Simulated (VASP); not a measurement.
Consider the following.

```xyz
2
Lattice="4.1499 0.0000 0.0000 0.0000 4.1499 0.0000 0.0000 0.0000 4.1499" Properties=species:S:1:pos:R:3 pbc="T T T"
Tl     0.0000     0.0000     0.0000
Br     2.0749     2.0749     2.0749
```

All values below come from vdW-DF2, VASP's PBE PAW potentials (set 64) (plane waves; VASP). Settings: 520 eV cut-off, 7×7×7 Γ-centred mesh, Gaussian smearing of 0.050 eV, potentials Tl_d Br.

Question: What does the run give for the energy per atom (σ→0)?

Answer: 
- energy per atom (σ→0): -0.509 eV/atom

The absolute energy has meaning only against runs of the same code, potentials and settings.

The compound is TlBr in the CsCl type structure. It was relaxed first, which changed the volume by +13 %.
